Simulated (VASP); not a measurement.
# WSe2: structure and properties in VASP, part 4 of 12

What structure and properties does r2SCAN + rVV10 give WSe2, and how near are they to the measured ones? The start is a cell from a database of measured crystal structures.

VASP 6.6.1, plane waves and PAW; the level of theory is named at each step.

So far, gap on the k-mesh (eV): step 2 (relaxing cell and atoms (r2SCAN + rVV10)) 1.24.

The database entry behind the starting cell differs from later determinations by our own check (a about 0.2 % long), so it need not match the best structure at ambient conditions.

## (6) Density of states (r2SCAN + rVV10)

Level of this step: r2SCAN with rVV10; plane waves and PAW (W, Se) (VASP).

Here the states are counted by energy and projected on the atoms. The mesh is finer than in the run before.

INCAR

```
SYSTEM = WSe2
PREC = Accurate
ENCUT = 400
EDIFF = 1E-06
NELM = 100
ISMEAR = -5
SIGMA = 0.05
LREAL = .FALSE.
ALGO = Normal
METAGGA = R2SCAN
LUSE_VDW = .TRUE.
IVDW_NL = 2
BPARAM = 11.95
CPARAM = 0.0093
LASPH = .TRUE.
NBANDS = 34
LORBIT = 11
LWAVE = .FALSE.
LCHARG = .FALSE.
KPAR = 4
NEDOS = 2001
```

POSCAR

```
WSe2
1.0
    3.2971824212      0.0000000000      0.0000000000
   -1.6485912106      2.8554437377      0.0000000000
    0.0000000000      0.0000000000     13.1592392706
W Se
2 4
Direct
    0.3333333333      0.6666666667      0.2500000000
    0.6666666667      0.3333333333      0.7500000000
    0.3333333333      0.6666666667      0.6234663120
    0.6666666667      0.3333333333      0.1234663120
    0.3333333333      0.6666666667      0.8765336880
    0.6666666667      0.3333333333      0.3765336880
```

KPOINTS

```
Automatic mesh
0
Gamma
14 14 3
0 0 0
```

PAW data sets: W and Se (PBE family, release 64).

The run is started by

```console
> mpirun -np 4 vasp_std
```

Output:

```text
[... set-up lines as in an earlier step ...]
 entering main loop
       N       E                     dE             d eps       ncg     rms          rms(c)
Total rVV10 correction in eV:      0.7225906    50.8315464
Total rVV10 correction in eV:      0.7225906    50.8315464
Total rVV10 correction in eV:      0.7225906    50.8315464
Total rVV10 correction in eV:      0.7225906    50.8315464
DAV:   1     0.211942097675E+02    0.21194E+02   -0.13233E+04  3264   0.771E+02
DAV:   2    -0.156775136446E+03   -0.17797E+03   -0.16606E+03  4070   0.190E+02
DAV:   3    -0.168162793770E+03   -0.11388E+02   -0.11232E+02  4174   0.479E+01
DAV:   4    -0.168269337140E+03   -0.10654E+00   -0.10640E+00  4046   0.513E+00
DAV:   5    -0.168270137082E+03   -0.79994E-03   -0.79962E-03  4162   0.439E-01    0.290E+01
Total rVV10 correction in eV:      0.7246499    50.8315459
Total rVV10 correction in eV:      0.7246499    50.8315459
Total rVV10 correction in eV:      0.7246499    50.8315459
Total rVV10 correction in eV:      0.7246499    50.8315459
DAV:   6    -0.163305536258E+03    0.49646E+01   -0.43565E+00  4238   0.113E+01    0.118E+01
Total rVV10 correction in eV:      0.7235344    50.8315459
Total rVV10 correction in eV:      0.7235344    50.8315459
Total rVV10 correction in eV:      0.7235344    50.8315459
Total rVV10 correction in eV:      0.7235344    50.8315459
DAV:   7    -0.163202841320E+03    0.10269E+00   -0.19985E+00  3842   0.900E+00    0.920E+00
Total rVV10 correction in eV:      0.7310570    50.8315459
Total rVV10 correction in eV:      0.7310570    50.8315459
Total rVV10 correction in eV:      0.7310570    50.8315459
Total rVV10 correction in eV:      0.7310570    50.8315459
DAV:   8    -0.163019733200E+03    0.18311E+00   -0.35384E-01  4320   0.384E+00    0.912E-01
Total rVV10 correction in eV:      0.7339526    50.8315459
Total rVV10 correction in eV:      0.7339526    50.8315459
Total rVV10 correction in eV:      0.7339526    50.8315459
Total rVV10 correction in eV:      0.7339526    50.8315459
DAV:   9    -0.163024543164E+03   -0.48100E-02   -0.49481E-02  3580   0.120E+00    0.121E+00
Total rVV10 correction in eV:      0.7377981    50.8315459
Total rVV10 correction in eV:      0.7377981    50.8315459
Total rVV10 correction in eV:      0.7377981    50.8315459
Total rVV10 correction in eV:      0.7377981    50.8315459
DAV:  10    -0.163026231366E+03   -0.16882E-02   -0.88751E-03  4184   0.388E-01    0.234E-01
Total rVV10 correction in eV:      0.7378425    50.8315459
Total rVV10 correction in eV:      0.7378425    50.8315459
Total rVV10 correction in eV:      0.7378425    50.8315459
Total rVV10 correction in eV:      0.7378425    50.8315459
DAV:  11    -0.163026242036E+03   -0.10670E-04   -0.30384E-04  3842   0.963E-02    0.264E-01
Total rVV10 correction in eV:      0.7385393    50.8315459
Total rVV10 correction in eV:      0.7385393    50.8315459
Total rVV10 correction in eV:      0.7385393    50.8315459
Total rVV10 correction in eV:      0.7385393    50.8315459
DAV:  12    -0.163026213709E+03    0.28326E-04   -0.13391E-04  4158   0.721E-02    0.558E-02
Total rVV10 correction in eV:      0.7381956    50.8315459
Total rVV10 correction in eV:      0.7381956    50.8315459
Total rVV10 correction in eV:      0.7381956    50.8315459
Total rVV10 correction in eV:      0.7381956    50.8315459
DAV:  13    -0.163026222875E+03   -0.91661E-05   -0.30675E-05  3702   0.293E-02    0.474E-02
Total rVV10 correction in eV:      0.7382284    50.8315459
Total rVV10 correction in eV:      0.7382284    50.8315459
Total rVV10 correction in eV:      0.7382284    50.8315459
Total rVV10 correction in eV:      0.7382284    50.8315459
DAV:  14    -0.163026222516E+03    0.35939E-06   -0.31426E-06  3772   0.877E-03
Total rVV10 correction in eV:      0.7382178    50.8315459
Total rVV10 correction in eV:      0.7382178    50.8315459
Total rVV10 correction in eV:      0.7382178    50.8315459
Total rVV10 correction in eV:      0.7382178    50.8315459
Total rVV10 correction in eV:      0.7382352    50.8315459
Total rVV10 correction in eV:      0.7382352    50.8315459
Total rVV10 correction in eV:      0.7382352    50.8315459
Total rVV10 correction in eV:      0.7382352    50.8315459
   1 F= -.16302622E+03 E0= -.16302622E+03  d E =0.000000E+00
```

Wall time 2.8 min (4 MPI ranks of Intel Xeon 6975P-C (Granite Rapids), shared host); peak memory 1.9 GiB.

Parts of OUTCAR (step 6):

```text
   k-points           NKPTS =     48   k-points in BZ     NKDIM =     48   number of bands    NBANDS=     34

   NELECT =      36.0000    total number of electrons

 E-fermi :   4.9105

 k-point     1 :       0.0000    0.0000    0.0000
  band No.  band energies     occupation
    ...
     14       3.2585      2.00000
     15       3.2585      2.00000
     16       3.6364      2.00000
     17       3.8401      2.00000
     18       4.8984      2.00000
     19       7.6865      0.00000
     20       7.6865      0.00000
     21       7.7293      0.00000
     22       7.7293      0.00000
     23       7.7960      0.00000
    ...

  Total        0.0484016      0.0484016     -0.0243624      0.0000000      0.0000000      0.0000000
  in kB        0.6259260      0.6259260     -0.3150534      0.0000000      0.0000000      0.0000000
  external PRESSURE =       0.3122662 kB  Pullay stress =       0.0000000 kB

 POSITION                                       TOTAL-FORCE (eV/Angst)
 -----------------------------------------------------------------------------------
     -0.00000      1.90363      3.28981         0.000000      0.000000      0.000000
      1.64859      0.95181      9.86943        -0.000000     -0.000000      0.000000
     -0.00000      1.90363      8.20434        -0.000000      0.000000      0.001139
      1.64859      0.95181      1.62472         0.000000     -0.000000      0.001139
     -0.00000      1.90363     11.53452        -0.000000     -0.000000     -0.001139
      1.64859      0.95181      4.95490         0.000000     -0.000000     -0.001139
 -----------------------------------------------------------------------------------
    total drift:                               -0.000000      0.000000     -0.000000

  FREE ENERGIE OF THE ION-ELECTRON SYSTEM (eV)
  ---------------------------------------------------
  free  energy   TOTEN  =      -163.0262225161 eV

  energy  without entropy=     -163.0262225161  energy(sigma->0) =     -163.02622252

[... 7 parts as in an earlier step ...]

[... 9 further parts left out ...]
```

Numbers from this step:

* irreducible k-points: 48
* free energy (TOTEN): -163.0262 eV
* Fermi energy: 4.910 eV
* pressure: 0.03123 GPa
* conduction bottom at k: 0.2143, 0.1429, 0
* least direct gap at k: 0.3571, 0.2857, 0
* gap on the k-mesh: 1.166 eV
* least direct gap on the k-mesh: 1.757 eV

The density of states has structure finer than the step of the table below, so its rows give means over 0.5 eV, whole bins alone (the curve runs from -12.0 to 2.97 eV). Peaks (eV: height): total -4.54: 14.4, 2.21: 11.3, 2.51: 10.4, 2.67: 9.96; W d -4.54: 3.88, -1.15: 4.64, 2.21: 7.77, 2.51: 6.92; Se p -4.54: 4.74, -3.65: 3.08, -2.54: 3.59, -2.38: 3.14; Se d -4.54: 0.156, 2.21: 0.176, 2.42: 0.263, 2.67: 0.242; W s -6.10: 0.623, -5.17: 0.318, -4.84: 0.292, -4.58: 0.346.

States under -12.0 eV and over 3.0 eV are left out. Density of states against energy, zero at the valence-band top; means over each step; values in states/eV/cell:

| energy (eV) | total | W d | Se p | Se d | W s |
| --- | --- | --- | --- | --- | --- |
| -8.0 | 0 | 0 | 0 | 0 | 0 |
| -7.5 | 0.00109 | 1.2e-4 | 2.8e-4 | 0 | 1.7e-4 |
| -7.0 | 0.861 | 0.0935 | 0.265 | 0.00466 | 0.128 |
| -6.5 | 2.72 | 0.355 | 0.860 | 0.0192 | 0.358 |
| -6.0 | 4.43 | 0.874 | 1.43 | 0.0375 | 0.375 |
| -5.5 | 4.26 | 0.871 | 1.51 | 0.0248 | 0.112 |
| -5.0 | 3.97 | 0.764 | 1.33 | 0.0325 | 0.232 |
| -4.5 | 5.30 | 1.27 | 1.80 | 0.0530 | 0.165 |
| -4.0 | 3.59 | 0.951 | 1.31 | 0.0355 | 0.0486 |
| -3.5 | 5.68 | 1.82 | 2.08 | 0.0666 | 0.0341 |
| -3.0 | 3.26 | 1.09 | 1.14 | 0.0443 | 0.0259 |
| -2.5 | 7.30 | 2.03 | 2.89 | 0.0657 | 0.0291 |
| -2.0 | 5.30 | 1.27 | 2.18 | 0.0575 | 0.0219 |
| -1.5 | 3.14 | 1.02 | 1.07 | 0.0392 | 0.0140 |
| -1.0 | 5.13 | 2.75 | 1.05 | 0.0639 | 0.0353 |
| -0.5 | 1.53 | 0.914 | 0.254 | 0.0161 | 0.0190 |
| 0.0 | 0.102 | 0.0615 | 0.0176 | 0.00142 | 0.00302 |
| 0.5 | 0 | 0 | 0 | 0 | 0 |
| 1.0 | 0.0390 | 0.0202 | 0.00513 | 0.00113 | 1.0e-4 |
| 1.5 | 2.45 | 1.45 | 0.290 | 0.0553 | 0.0325 |
| 2.0 | 6.07 | 3.98 | 0.798 | 0.107 | 0.0579 |
| 2.5 | 8.81 | 5.24 | 1.48 | 0.211 | 0.0979 |

The gap on this mesh is 1.17 eV, over the 1.13 eV of the band run, since this mesh misses a band edge. In the top eV of the valence band the largest shares in the PAW spheres are W d 57 % and Se p 18 %. The rest lies in smaller channels or between the spheres.

(Continued in part 5 of 12.)

[Lines on the potential files, build, host, timing and source positions are cut from VASP's logs without a mark.]

[Logs are printed without paths, hosts, clocks, repeated set-up lines and the standing remarks that a program may print on its own settings, such as how far it seeks lower states.]

[Hosts, paths, dates, database ids (printed as entryN), source tags and the programs' standing remarks are cut or masked in the printed files.]

[A measured line is paired with the nearest computed mode of its activity, which favours agreement.]

[In band tables of VASP the shares of atoms and orbitals are scaled to a sum of 1 inside the atoms' spheres.]
